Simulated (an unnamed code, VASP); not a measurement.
# Cross-check of Be2H3I between VASP and the unnamed code, part 2 of 2

Wanted: the spread between two codes on one cell, functional and k mesh. The cell is generated by rule, not measured, and may not be a known phase. The two relaxations start from unlike cells of this crystal (the structure described is the unnamed code's start), so only their ends are compared.

VASP 6.6.1 and the unnamed code.

So far: Starting point; the unnamed code: relaxation of cell and atoms, PBEsol.

### 3. VASP: relaxation of cell and atoms, PBEsol

Level of this step: PBEsol; plane waves and PAW (Be, H, I); invented cell (VASP).

Its own start cell and the same functional, mesh and smearing now go to VASP, with its own data sets.

Lines of VASP's logs that name or quote its potential files are left out.

The input, INCAR:

```
SYSTEM = Be2H3I
PREC = Accurate
ENCUT = 600
EDIFF = 1E-07
NELM = 120
ISMEAR = 1
SIGMA = 0.15
LREAL = .FALSE.
ALGO = Normal
GGA = PS
NBANDS = 13
LORBIT = 11
LWAVE = .FALSE.
LCHARG = .FALSE.
ISIF = 3
IBRION = 2
NSW = 80
EDIFFG = -0.005
LASPH = .TRUE.
GGA_COMPAT = .FALSE.
NELMIN = 4
EFERMI = MIDGAP
KPAR = 2
```

The input, POSCAR:

```
Be2H3I
1.0
    4.0240693516      0.0662478016      0.9697848405
   -1.9546689866      3.5180661637     -0.9697847359
    1.2590362913     -0.7269032916      5.9584331199
Be H I
2 3 1
Direct
    0.4763213051      0.1972418196      0.5814897927
    0.1972416707      0.4763212868      0.4185102078
    0.2028982850      0.2028985207      0.4999999113
    0.8366767367      0.5293728200      0.5644814830
    0.5293727770      0.8366766132      0.4355185171
    0.1315765960      0.1315765596      0.9999999995
```

The input, KPOINTS:

```
Automatic mesh
0
Gamma
12 12 6
0 0 0
```

PAW data sets: Be, H and I (PBE family, release 64).

Launch:

```console
mpirun -np 2 vasp_std
```

Numbers of over 12 decimals in the logs are rounded to 6 here.

Log:

```text
[banner, memory and clock lines left out]
running    2 mpi-ranks, on    1 nodes
 distrk:  each k-point on    1 cores,    2 groups
 distr:  one band on    1 cores,    1 groups

 POSCAR found type information on POSCAR BeH I
 POSCAR found :  3 types and       6 ions
|                                                                             |
|               ----> ADVICE to this user running VASP <----                  |
|                                                                             |
|     You enforced a specific xc type in the INCAR file but a different       |
|     [... a line on the potential file left out ...]
|     I HOPE YOU KNOW WHAT YOU ARE DOING!                                     |
|                                                                             |

 LDA part: xc-table for (Slater+PW92), standard interpolation
 POSCAR, INCAR and KPOINTS ok, starting setup
 FFT: planning ... GRIDC
 FFT: planning ... GRID_SOFT
 FFT: planning ... GRID
 WAVECAR not read
 entering main loop
       N       E                     dE             d eps       ncg     rms          rms(c)
DAV:   1     0.337457079389E+02    0.33746E+02   -0.56117E+03  6292   0.954E+02
DAV:   2    -0.180756467474E+02   -0.51821E+02   -0.48425E+02  8113   0.145E+02
DAV:   3    -0.213702470051E+02   -0.32946E+01   -0.32672E+01  8589   0.409E+01
DAV:   4    -0.214209666031E+02   -0.50720E-01   -0.50705E-01  7862   0.544E+00
DAV:   5    -0.214219237227E+02   -0.95712E-03   -0.95709E-03  8850   0.717E-01    0.645E+00
DAV:   6    -0.206108887965E+02    0.81103E+00   -0.43873E-01  7877   0.426E+00    0.355E+00
DAV:   7    -0.202850927106E+02    0.32580E+00   -0.80586E-01  8293   0.602E+00    0.637E-01
DAV:   8    -0.202948207651E+02   -0.97281E-02   -0.10191E-01  7137   0.205E+00    0.631E-01
DAV:   9    -0.202952063176E+02   -0.38555E-03   -0.16725E-03  8725   0.274E-01    0.478E-01
DAV:  10    -0.202961477155E+02   -0.94140E-03   -0.18826E-03  7757   0.269E-01    0.114E-01
DAV:  11    -0.202961561195E+02   -0.84040E-05   -0.13741E-04  7895   0.870E-02    0.846E-02
DAV:  12    -0.202961644254E+02   -0.83059E-05   -0.36911E-05  7961   0.420E-02    0.391E-02
DAV:  13    -0.202961633107E+02    0.11146E-05   -0.43434E-06  8155   0.149E-02    0.189E-02
DAV:  14    -0.202961632907E+02    0.20047E-07   -0.12754E-06  8115   0.774E-03    0.483E-03
DAV:  15    -0.202961632990E+02   -0.83404E-08   -0.10326E-07  5470   0.211E-03
   1 F= -.20296163E+02 E0= -.20296163E+02  d E =-.202962E+02
[... from here on, the cycles between the ionic steps are left out ...]
   2 F= -.20296641E+02 E0= -.20296641E+02  d E =-.477870E-03
   3 F= -.20296924E+02 E0= -.20296924E+02  d E =-.760719E-03
   4 F= -.20297264E+02 E0= -.20297264E+02  d E =-.340390E-03
   5 F= -.20297443E+02 E0= -.20297443E+02  d E =-.519090E-03
   6 F= -.20297662E+02 E0= -.20297662E+02  d E =-.218731E-03
   7 F= -.20297666E+02 E0= -.20297666E+02  d E =-.222781E-03
   8 F= -.20297725E+02 E0= -.20297725E+02  d E =-.588366E-04
   9 F= -.20297739E+02 E0= -.20297739E+02  d E =-.733275E-04
  10 F= -.20297789E+02 E0= -.20297789E+02  d E =-.499680E-04
  11 F= -.20297856E+02 E0= -.20297856E+02  d E =-.116764E-03
  12 F= -.20297886E+02 E0= -.20297886E+02  d E =-.300314E-04
  13 F= -.20297887E+02 E0= -.20297887E+02  d E =-.305925E-04
  14 F= -.20297914E+02 E0= -.20297914E+02  d E =-.277033E-04
  15 F= -.20297925E+02 E0= -.20297925E+02  d E =-.386983E-04
 curvature:  -6.11 expect dE=-0.631E-04 dE for cont linesearch -0.122E-07
 trial: gam= 0.42523 g(F)=  0.613E-05 g(S)=  0.420E-05 ort = 0.371E-06 (trialstep = 0.213E+01)
 search vector abs. value=  0.231E-04
 bond charge predicted
       N       E                     dE             d eps       ncg     rms          rms(c)
DAV:   1    -0.202979349783E+02   -0.96985E-05   -0.17727E-03  6342   0.283E-01    0.166E-02
DAV:   2    -0.202979369098E+02   -0.19314E-05   -0.50206E-05  8587   0.473E-02    0.756E-03
DAV:   3    -0.202979357203E+02    0.11895E-05   -0.15061E-06  7763   0.870E-03    0.383E-03
DAV:   4    -0.202979353735E+02    0.34673E-06   -0.77761E-07  8500   0.553E-03    0.111E-03
DAV:   5    -0.202979353461E+02    0.27395E-07   -0.77305E-08  3981   0.192E-03
  16 F= -.20297935E+02 E0= -.20297935E+02  d E =-.100757E-04
 trial-energy change:   -0.000010  1 .order   -0.000010   -0.000022    0.000002
 step:   1.9837(harm=  1.9837)  dis= 0.00086  next Energy=   -20.297936 (dE=-0.104E-04)
 reached required accuracy - stopping structural energy minimisation
```

OUTCAR, selected parts (step 3):

```text
ion  position               nearest neighbor table
   1  0.476  0.197  0.581-   3 1.43   4 1.44   5 1.45   6 2.41
   2  0.197  0.476  0.419-   3 1.43   5 1.44   4 1.45   6 2.41
   3  0.203  0.203  0.500-   2 1.43   1 1.43
   4  0.837  0.529  0.564-   1 1.44   2 1.45
   5  0.529  0.837  0.436-   2 1.44   1 1.45
   6  0.132  0.132  1.000-   2 2.41   1 2.41

  LATTYP: Found a base centered monoclinic cell.
 ALAT       =     7.1709338488
 B/A-ratio  =     0.5771643162
 C/A-ratio  =     0.8552900021
 COS(beta)  =    -0.4909710056

 Subroutine GETGRP returns: Found  2 space group operations
 (whereof  2 operations were pure point group operations)

The static configuration has the point symmetry C_2 .

 Found    242 irreducible k-points:

   k-points           NKPTS =    242   k-points in BZ     NKDIM =    242   number of bands    NBANDS=     13

   dimension x,y,z NGX =    36 NGY =   36 NGZ =   50
   dimension x,y,z NGXF=    72 NGYF=   72 NGZF=  100

   ENCUT  =  600.0 eV  44.10 Ry    6.64 a.u.   8.27  8.27 12.25*2*pi/ulx,y,z

   NELECT =      14.0000    total number of electrons

 k-points in reciprocal lattice and weights: Automatic mesh
   0.00000000  0.00000000  0.00000000       0.001
   0.08333333 -0.00000000 -0.00000000       0.005
   0.16666667  0.00000000 -0.00000000       0.005
   0.25000000 -0.00000000  0.00000000       0.005
   0.33333333  0.00000000  0.00000000       0.005
   0.41666667  0.00000000 -0.00000000       0.005
   0.50000000 -0.00000000  0.00000000       0.002
   0.08333333  0.08333333 -0.00000000       0.002
   0.16666667  0.08333333  0.00000000       0.005
[...]
-0.41666667  0.41666667  0.50000000       0.002
   0.50000000  0.50000000  0.50000000       0.001

 average (electrostatic) potential at core
       1 -37.4809       2 -37.4809       3 -33.5261       4 -33.5947       5 -33.5947
       6 -93.1529

 E-fermi :   3.1418

 k-point     1 :       0.0000    0.0000    0.0000
  band No.  band energies     occupation
    ...
      3      -2.4442      2.00000
      4      -0.8965      2.00000
      5      -0.5762      2.00000
      6       1.1058      2.00000
      7       1.4219      2.00000
      8       5.9361     -0.00000
      9       5.9494     -0.00000
     10       7.5712      0.00000
     11       8.3451      0.00000
     12       9.1284      0.00000
    ...

 k-point     2 :       0.0833   -0.0000   -0.0000
  band No.  band energies     occupation
    ...
      3      -2.3835      2.00000
      4      -1.0352      2.00000
      5      -0.6666      2.00000
      6       0.9508      2.00000
      7       1.3612      2.00000
      8       6.0271     -0.00000
      9       6.1196     -0.00000
     10       7.6495      0.00000
     11       8.4470      0.00000
     12       8.9821      0.00000
    ...

 k-point     3 :       0.1667    0.0000   -0.0000
  band No.  band energies     occupation
    ...
      3      -2.2281      2.00000
      4      -1.4406      2.00000
      5      -0.8696      2.00000
      6       0.5848      2.00000
      7       1.2301      2.00000
      8       6.1964      0.00000
      9       6.4268      0.00000
     10       8.0295      0.00000
     11       8.2639      0.00000
     12       8.6868      0.00000
    ...

  Total        0.0039228     -0.0007137     -0.0019453     -0.0040152     -0.0016139      0.0027953
  in kB        0.0785018     -0.0142814     -0.0389292     -0.0803522     -0.0322972      0.0559389
  external PRESSURE =       0.0084304 kB  Pullay stress =       0.0000000 kB

  energy-cutoff  :      600.00
  volume of cell :       80.06
      direct lattice vectors                 reciprocal lattice vectors
     4.042335110  0.065772340  1.006220091     0.255035561  0.130578042 -0.039283280
    -1.964213656  3.533647021 -1.006219982    -0.014434428  0.286156290  0.039283280
     1.310665679 -0.756711463  5.993808383    -0.045237702  0.026117940  0.180028319

 POSITION                                       TOTAL-FORCE (eV/Angst)
 -----------------------------------------------------------------------------------
      2.29646      0.28769      3.76328        -0.002185     -0.001242      0.001558
      0.41158      1.37592      2.23053         0.000017     -0.002513     -0.001558
      1.08638      0.36824      2.99690         0.000048      0.000082      0.000000
      3.08305      1.48997      3.70667         0.002372      0.001267      0.000089
      1.05948      2.65827      2.28714        -0.000089      0.002688     -0.000089
      1.58402     -0.28325      5.99381        -0.000163     -0.000282     -0.000000
 -----------------------------------------------------------------------------------
    total drift:                               -0.000215     -0.000281      0.000007

  FREE ENERGIE OF THE ION-ELECTRON SYSTEM (eV)
  ---------------------------------------------------
  free  energy   TOTEN  =       -20.2979353461 eV

  energy  without entropy=      -20.2979353461  energy(sigma->0) =      -20.29793535

 reached required accuracy - stopping structural energy minimisation

 total charge
# of ion       s       p       d       tot
------------------------------------------
    1        0.398   0.659   0.000   1.057
    2        0.398   0.659   0.000   1.057
    3        0.604   0.006   0.000   0.610
    4        0.595   0.008   0.000   0.602
    5        0.595   0.008   0.000   0.602
    6        1.495   2.832   0.017   4.345
--------------------------------------------------
tot          4.084   4.172   0.017   8.273

[... 3 further parts left out ...]
```

CONTCAR:

```
Be2H3I
   1.00000000000000
     4.0423351095043873    0.0657723402690196    1.0062200914347186
    -1.9642136563044219    3.5336470205838539   -1.0062199824970131
     1.3106656789230564   -0.7567114634639326    5.9938083827797479
  Be              H               I
     2     3     1
Direct
     0.4754103454832207    0.1970096743319328    0.5811243009246557
     0.1970095254320321    0.4754103271832578    0.4188756995754984
     0.2074205072744886    0.2074207429745049    0.4999999112995347
     0.8352355437174989    0.5274718588744306    0.5667497235753209
     0.5274718158745476    0.8352354202176895    0.4332502765250447
     0.1315396327182193    0.1315395963181871    0.9999999994999418
```

Methfessel-Paxton smearing is not meant for a cell with a gap. The run keeps the 2 symmetry operations of its start, so it cannot find a distortion of lower symmetry.

### 4. Differences

Known differences besides the potentials themselves: the data sets hold 24 valence electrons in the unnamed code (on its default PAW (the set named soft_2) files) and 14 in VASP; the cutoff is 420 eV in the unnamed code and 600 eV in VASP; the unnamed code makes its cores anew for this functional, VASP keeps those of its PBE data sets; the unnamed code adds a Pulay correction to the stress that steers its cell, VASP none. Total energies have different zeros and are not compared.

The two programs side by side:

| quantity | unnamed code | VASP | difference |
| --- | --- | --- | --- |
| volume (Å³) | 80.04 | 80.06 | -0.03 % |
| edge a after relaxation, in the typed setting (Å) | 4.168 | 4.166 | +0.03 % |
| edge c after relaxation, in the typed setting (Å) | 6.174 | 6.182 | -0.13 % |

### 5. Outcome

```json
{
  "difference in edge c after relaxation, in the typed setting (relaxation of cell and atoms, PBEsol)": "-0.13 %"
}
```

The difference in edge c after relaxation, in the typed setting is -0.13 % (relaxation of cell and atoms, PBEsol), within the 1.2 % picked in this series as the mark of a large difference, as far as the stopping tolerances let one tell. The data sets hold unlike numbers of valence electrons (24 in the unnamed code and 14 in VASP), so part of the differences may come from the potentials. How closely two codes agree says nothing of how well the functional describes the real material.

[Lines on the potential files, build, host, timing and source positions are cut from VASP's logs without a mark.]

[Logs are printed without paths, hosts, clocks, repeated set-up lines and the standing remarks that a program may print on its own settings, such as how far it seeks lower states.]

[Hosts, paths, dates, database ids (printed as entryN), source tags and the programs' standing remarks are cut or masked in the printed files.]

[VASP runs that did not converge can be left out without a line of their own.]
